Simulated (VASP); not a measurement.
A convergence study with VASP on TaCo$_{3}$ (space group Pm-3m): one setting is varied, all else stays as given below, so the limit is that of these other settings.

```
Co3Ta
1.0
    3.53976     0.00000     0.00000
    0.00000     3.53976     0.00000
    0.00000     0.00000     3.53976
Ta Co
1 3
Cartesian
  0.00000   0.00000   0.00000
  0.00000   1.76988   1.76988
  1.76988   0.00000   1.76988
  1.76988   1.76988   0.00000
```

Computed with PBEsol GGA, VASP's PBE PAW potentials (set 64) (plane waves; VASP). The tightest run used: 550 eV cut-off, 14×14×14 Monkhorst-Pack mesh, first-order Methfessel-Paxton smearing of 0.10 eV, potentials Ta_pv Co.

Task: The settings run are 1×1×1 mesh; 2×2×2 mesh; 3×3×3 mesh; 4×4×4 mesh; 5×5×5 mesh; 6×6×6 mesh; 7×7×7 mesh; 8×8×8 mesh; 9×9×9 mesh; 10×10×10 mesh; 11×11×11 mesh; 12×12×12 mesh; 13×13×13 mesh; 14×14×14 mesh. From which on does the stress (every component) stay within 0.1 GPa of the tightest run?

Result: From 12×12×12 mesh on: it is off by 0.02 there and by no more than 0.1 in any finer run, while 11×11×11 mesh is off by 0.11.
```
setting        E (eV/atom)  pressure (GPa)  moment (μB)  irreducible k-points  difference judged (GPa)
-------------  -----------  --------------  -----------  --------------------  -----------------------
1×1×1 mesh         -8.5615            5.14       -0.260                     1                     6.83
2×2×2 mesh         -9.3398           10.12        0.122                     1                     1.85
3×3×3 mesh         -9.2167           12.85        0.597                     4                     0.89
4×4×4 mesh         -9.2029           12.46        0.490                     4                     0.49
5×5×5 mesh         -9.1942           12.43        0.317                    10                     0.46
6×6×6 mesh         -9.1938           11.85        0.381                    10                     0.11
7×7×7 mesh         -9.2004           11.98        0.000                    20                     0.01
8×8×8 mesh         -9.2038           11.93        0.000                    20                     0.04
9×9×9 mesh         -9.2014           11.98        0.000                    35                     0.02
10×10×10 mesh      -9.1995           12.06        0.000                    35                     0.10
11×11×11 mesh      -9.1992           12.07        0.000                    56                     0.11
12×12×12 mesh      -9.1999           11.98        0.000                    56                     0.02
13×13×13 mesh      -9.2005           11.96        0.000                    84                     0.00
14×14×14 mesh      -9.2003           11.97        0.000                    84                     0.00
```

The structure comes from a computed database's TaCo3 entry (Pm-3m); how it stands against other phases isn't given here. The cell was not relaxed at this level.
